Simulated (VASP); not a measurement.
Given:

```
CELL_PARAMETERS angstrom
      3.43161     0.00000     0.00000
      0.00000     3.43161     0.00000
      0.00000     0.00000     3.43161
ATOMIC_POSITIONS crystal
  Mn 0.00000 0.00000 0.00000
  Co 0.50000 0.50000 0.00000
  Co 0.00000 0.50000 0.50000
  Co 0.50000 0.00000 0.50000
```

Method: PBEsol GGA, VASP's PBE PAW potentials (set 64) (plane waves; VASP). Numerical set-up: 400 eV cut-off, 10×10×10 Γ-centred mesh, tetrahedra with Blöchl corrections, potentials Mn_pv Co.

The run starts ferrimagnetic, with small Co moments set against a larger Mn moment. The answers are for the state reached from there. Other magnetic orders, such as a ferromagnet with large Co moments, aren't compared here and may lie lower.

**Question.** Predict the cell moment, energy per atom (σ→0), band gap (on the k-mesh) with the smallest direct gap where there is one.

**Answer.** 
band gap (on the k-mesh): none (metal, semimetal or under 0.01 eV)
cell moment: 1.46 μB
energy per atom (σ→0): -8.209 eV/atom

**Question.** Give the moment on each site (PAW-sphere projection).

**Answer.** 
```
site  moment (μB)
----  -----------
Mn1          2.12
Co2         -0.23
Co3         -0.23
Co4         -0.23
```

Total energies compare only between runs with the same potentials, cut-off and functional.

The structure comes from a computed database's MnCo3 entry (Pm-3m); how it stands against other phases isn't given here. It was relaxed first, which changed the volume by -9 %.
